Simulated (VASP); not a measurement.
# TeS3 (P6/mmm) in VASP: a series of runs, part 2 of 2

VASP 6.6.1. The steps go on from the part before.

## (3) Single point, PBE

This run uses another cell than the first one.

The input, INCAR:

```
PREC = Accurate
ENCUT = 500
EDIFF = 1E-6
ISMEAR = 0
SIGMA = 0.15
LREAL = F
LASPH = T
NELM = 120
ALGO = Normal
ISIF = 2
LWAVE = F
LCHARG = T
GGA = PE
LELF = T
LVHAR = T
NBANDS = 20
GGA_COMPAT = F
```

The input, KPOINTS:

```
Automatic mesh
0
Gamma
  4 4 2
```

The input, POSCAR:

```
TeS3
1.0
    5.4336499704      0.0000000000      0.0000000000
   -2.7168249852      4.7056789096      0.0000000000
    0.0000000000      0.0000000000      5.8580003961
Te S
1 3
Direct
    0.0000000000      0.0000000000      0.5000000000
    0.5000000000      0.0000000000      0.5000000000
    0.0000000000      0.5000000000      0.5000000000
    0.5000000000      0.5000000000      0.5000000000
```

Potentials or basis: VASP PAW PBE potentials, release 64 (Te, S).

Launch:

```console
$ cat potpaw_PBE.64/Te/POTCAR potpaw_PBE.64/S/POTCAR > POTCAR
$ mpirun -np 1 vasp_std > vasp.out
```

OUTCAR:

```text
PREC = Accurate
   ENCUT = 500
   EDIFF = 1E-6
   ISMEAR = 0
   LREAL = F
   LASPH = T
   NELM = 120
   ISIF = 2
   GGA = PE

 ion  position               nearest neighbor table
   1  0.000  0.000  0.500-   3 2.72   4 2.72   3 2.72   4 2.72   2 2.72   2 2.72
   2  0.500  0.000  0.500-   3 2.72   4 2.72   4 2.72   3 2.72   1 2.72   1 2.72
   3  0.000  0.500  0.500-   1 2.72   2 2.72   1 2.72   2 2.72   4 2.72   4 2.72
   4  0.500  0.500  0.500-   1 2.72   2 2.72   2 2.72   1 2.72   3 2.72   3 2.72

  LATTYP: Found a hexagonal cell.
 ALAT       =     5.4336499704
 C/A-ratio  =     1.0780967541

  Lattice vectors:

 A1 = (   5.4336499704,   0.0000000000,   0.0000000000)
 A2 = (  -2.7168249852,   4.7056789096,   0.0000000000)
 A3 = (   0.0000000000,   0.0000000000,   5.8580003961)

Analysis of symmetry for initial positions (statically):
=====================================================================
 Subroutine PRICEL returns:
 Original cell was already a primitive cell.

 Routine SETGRP: Setting up the symmetry group for a
 hexagonal supercell.

 Subroutine GETGRP returns: Found 24 space group operations
 (whereof 24 operations were pure point group operations)
 out of a pool of 24 trial point group operations.

The static configuration has the point symmetry D_6h.

Analysis of symmetry for dynamics (positions and initial velocities):
=====================================================================
 Subroutine PRICEL returns:
 Original cell was already a primitive cell.

 Routine SETGRP: Setting up the symmetry group for a
 hexagonal supercell.

 Subroutine GETGRP returns: Found 24 space group operations
 (whereof 24 operations were pure point group operations)
[... 102 lines left out ...]
   EMIN   =  10.00;   EMAX   =-10.00  energy-range for DOS
   EFERMI =   0.00;   METHOD = LEGACY
   ISMEAR =     0;   SIGMA  =   0.15  broadening in eV -4-tet -1-fermi 0-gaus
   EFERMI_NEDOS =   21; number of points for ismear=-14 and -15
   IALGO  =     38    algorithm
   IMIX   =      4    mixing-type and parameters
     AMIX     =   0.40;   BMIX     =  1.00
     AMIX_MAG =   1.60;   BMIX_MAG =  1.00
  volume/ion in A,a.u.               =      37.45       252.70
  Fermi-wavevector in a.u.,A,eV,Ry     =   0.889182  1.680311 10.757380  0.790645
  Thomas-Fermi vector in A             =   2.010709
   LORBIT       =      0    0 simple, 1 ext, 2 COOP (PROOUT), +10 PAW based schemes
   GGA     = PE    functional components
   LHFCALC =     F    Hartree Fock is set to
   AEXX    =    0.0000 exact exchange contribution
   IVDW    =     0    specifies the selected vdW correction
   LEPSILON=     F    determine dielectric tensor
   LRPA    =     F    only Hartree local field effects (RPA)
 non-spin polarized calculation
 Gauss-broadening in eV      SIGMA  =   0.15
  energy-cutoff  :      500.00
  volume of cell :      149.78
 maximum number of plane-waves:      3837
 NGX is ok and might be reduce to    40
   NGX = 19   NGY = 19   NGZ = 21

 number of electron      24.0000002 magnetization

 Free energy of the ion-electron system (eV)
  ---------------------------------------------------
  ext. energy  EPLUGINS =         0.00000000
  ---------------------------------------------------
  free energy    TOTEN  =       -11.99677938 eV

  energy without entropy =      -11.92843278  energy(sigma->0) =      -11.96260608

 E-fermi :   0.8630     XC(G=0):  -6.8117

 val. band max:        0.8115407575   @ k =   0.2500  -0.0000   0.0000
 cond. band min:       0.8802990078   @ k =   0.2500   0.2500   0.0000
 fundamental gap:      0.0687582504
 Fermi energy:         0.8630294392

 k-point     1 :       0.0000    0.0000    0.0000
  band No.  band energies     occupation
      1     -14.3448      2.00000
      2     -10.3490      2.00000
      3     -10.3490      2.00000
      4      -8.6550      2.00000
      5      -5.8824      2.00000
      6      -5.8824      2.00000
[... 173 lines left out ...]
     19       8.5391      0.00000
     20       8.6142      0.00000

------------------------ aborting loop because EDIFF is reached ----------------------------------------

  FORCE on cell =-STRESS in cart. coord.  units (eV):
  Direction    XX          YY          ZZ          XY          YZ          ZX
  --------------------------------------------------------------------------------------
  -------------------------------------------------------------------------------------
  Total        0.5581712      0.5581712     -0.0663418      0.0000000     -0.0000000      0.0000000
  in kB        5.9705543      5.9705543     -0.7096338      0.0000000     -0.0000000      0.0000000
  external PRESSURE =       3.7438249 kB  Pullay stress =       0.0000000 kB

 VOLUME and BASIS-vectors are now :
 -----------------------------------------------------------------------------
  energy-cutoff  :      500.00
  volume of cell :      149.78
      direct lattice vectors                 reciprocal lattice vectors
     5.433649970  0.000000000  0.000000000     0.184038355  0.106254594  0.000000000
    -2.716824985  4.705678910  0.000000000     0.000000000  0.212509187  0.000000000
     0.000000000  0.000000000  5.858000396     0.000000000  0.000000000  0.170706714

 POSITION                                       TOTAL-FORCE (eV/Angst)
 -----------------------------------------------------------------------------------
      0.00000      0.00000      2.92900         0.000000      0.000000      0.000000
      2.71682      0.00000      2.92900         0.000000      0.000000      0.000000
     -1.35841      2.35284      2.92900         0.000000      0.000000      0.000000
      1.35841      2.35284      2.92900        -0.000000      0.000000      0.000000
 -----------------------------------------------------------------------------------
    total drift:                               -0.000000      0.000000     -0.000000

  FREE ENERGIE OF THE ION-ELECTRON SYSTEM (eV)
  ---------------------------------------------------
  free  energy   TOTEN  =       -11.9967793759 eV

  energy  without entropy=      -11.9284327825  energy(sigma->0) =      -11.96260608
```

OSZICAR:

```text
N       E                     dE             d eps       ncg     rms          rms(c)
DAV:   1     0.143170411057E+03    0.14317E+03   -0.91174E+03   320   0.933E+02
DAV:   2     0.134892169873E+01   -0.14182E+03   -0.13847E+03   460   0.170E+02
DAV:   3    -0.122185808314E+02   -0.13568E+02   -0.13361E+02   416   0.582E+01
DAV:   4    -0.124763673064E+02   -0.25779E+00   -0.25747E+00   468   0.932E+00
DAV:   5    -0.124814408118E+02   -0.50735E-02   -0.50732E-02   448   0.127E+00    0.160E+01
DAV:   6    -0.121479541834E+02    0.33349E+00   -0.27099E+00   360   0.511E+00    0.903E+00
DAV:   7    -0.120202564839E+02    0.12770E+00   -0.74258E-01   364   0.361E+00    0.659E+00
DAV:   8    -0.120053834282E+02    0.14873E-01   -0.14176E-01   416   0.185E+00    0.838E-01
DAV:   9    -0.119976979870E+02    0.76854E-02   -0.27478E-02   360   0.754E-01    0.697E-01
DAV:  10    -0.119970617154E+02    0.63627E-03   -0.26562E-03   388   0.262E-01    0.712E-01
DAV:  11    -0.119969110022E+02    0.15071E-03   -0.54557E-04   392   0.109E-01    0.161E-01
DAV:  12    -0.119967713143E+02    0.13969E-03   -0.21085E-04   388   0.656E-02    0.613E-02
DAV:  13    -0.119967764518E+02   -0.51375E-05   -0.64003E-05   380   0.338E-02    0.746E-02
DAV:  14    -0.119967777313E+02   -0.12796E-05   -0.15720E-06   308   0.726E-03    0.367E-02
DAV:  15    -0.119967795280E+02   -0.17966E-05   -0.81464E-07   260   0.512E-03    0.843E-03
DAV:  16    -0.119967793759E+02    0.15210E-06   -0.24075E-07   208   0.267E-03
   1 F= -.11996779E+02 E0= -.11962606E+02  d E =-.683466E-01
```

stdout:

```text
POSCAR found type information on POSCAR TeS
 POSCAR found :  2 types and       4 ions
 scaLAPACK will be used
 LDA part: xc-table for (Slater+PW92), standard interpolation
 POSCAR, INCAR and KPOINTS ok, starting setup
 FFT: planning ... GRIDC
 FFT: planning ... GRID_SOFT
 FFT: planning ... GRID
 WAVECAR not read
 entering main loop
```

Wall time 24 s (1 thread of Intel Xeon 8481C, shared host); peak memory 0.26 GiB.

What came out:

```yaml
Free_energy: -11.9968 eV
Pressure: 0.4 GPa
Band_gap_on_the_k_mesh: zero (bands 12 and 13 overlap by 1.16 eV)
```

Stress tensor (GPa, compression positive):
```
 0.60  0.00  0.00
 0.00  0.60  0.00
 0.00  0.00 -0.07
```

Caveat: the k points lie up to 0.54 Å⁻¹ apart, too coarse for converged energies and pressures of a metal; spin-orbit coupling is left out, which moves the levels of the heavy elements.

The gap in the log of VASP goes by the Fermi energy; the results here count the filled bands.